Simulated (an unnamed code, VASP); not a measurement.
# BeCuI3 in VASP and in the unnamed code

The input INCAR:

```
SYSTEM = BeCuI3
ALGO     = Fast           ! electronic algorithm
EDIFF    = 1E-6           ! SCF threshold, eV
ENCUT    = 520            ! plane-wave cutoff, eV
ISIF     = 2              ! what is computed and relaxed
ISMEAR   = 0              ! smearing method
LASPH    = .TRUE.         ! aspherical terms in the spheres
LCHARG   = .FALSE.        ! write CHGCAR
LREAL    = .FALSE.        ! projectors in reciprocal space
LWAVE    = .FALSE.        ! write WAVECAR
NBANDS   = 25             ! bands
NELM     = 100            ! most SCF steps
PREC     = Accurate       ! precision mode
SIGMA    = 0.05           ! smearing width, eV
```

Contents of KPOINTS:

```
k-points
0
G
  4 4 4
  0 0 0
```

POSCAR

```
BeCuI3
1.0
    5.2543238636      0.0000000000      0.0000000000
    0.0000000000      5.2543238636      0.0000000000
    0.0000000000      0.0000000000      5.2543238636
Cu Be I
1 1 3
Direct
    0.0000000000      0.0000000000      0.0000000000
    0.5000000000      0.5000000000      0.5000000000
    0.5000000000      0.5000000000      0.0000000000
    0.5000000000      0.0000000000      0.5000000000
    0.0000000000      0.5000000000      0.5000000000
```

Input for the unnamed code:

```yaml
crystal:
  lattice:
    - [5.2543238636, 0.0, 0.0]
    - [0.0, 5.2543238636, 0.0]
    - [0.0, 0.0, 5.2543238636]
  atoms:
    - { symbol: Cu, position: [0.0, 0.0, 0.0] }
    - { symbol: Be, position: [0.5, 0.5, 0.5] }
    - { symbol: I, position: [0.5, 0.5, 0.0] }
    - { symbol: I, position: [0.5, 0.0, 0.5] }
    - { symbol: I, position: [0.0, 0.5, 0.5] }
basis:
  ecutwfc: 420
kpoints:
  mp_grid: { grid: [4, 4, 4] }
hamiltonian:
  xc: lda
scf:
  occupations: { method: gaussian, width: 0.05 }
output:
  forces: true
  stress: true
  eigenvalues: true
```

The cell comes from a database or a generator and needn't be the stable form of this composition.

Alike in both runs: task single point; functional LDA; k mesh 4 × 4 × 4; occupations gaussian, width 0.05 eV; no spin polarisation.

|  | VASP | unnamed code |
| --- | --- | --- |
| version | VASP 6.6.1 | unnamed code |
| potentials or method | VASP PAW LDA potentials, release 64 (Cu, Be, I) | scalar-relativistic, plane waves, PAW |
| plane-wave cutoff (eV) | 520 | 420 |
| valence electrons in the cell | 34 | 72 |

```csv
,VASP,unnamed code,unnamed code less VASP
gap on the k mesh at the Fermi level (eV),none,none,-
pressure (GPa),-2.5,-2.5,-0.03
```

A gap of «none» marks a metal or a gap that the smearing closes. The two sets of potentials don't hold the same shells in valence.

Caveats: the run has no spin polarisation; semilocal functionals often make such compounds metallic where correlation or magnetic order opens a gap, which also shifts bond lengths. Spin-orbit coupling is left out, which matters for the levels of I.

Time and hardware:

- unnamed code: 8.4 s of wall time on 1 thread of an Arm Neoverse N1, started by `dft run input.yaml --threads 1 --pin off --max-ram 1228MiB --backend cpu --events-out ev --progress --plain --runs-dir out`.

Each time is that of a single run on a shared host, so it is rough. A time includes anything else that the run computed. The unnamed code was a development build.
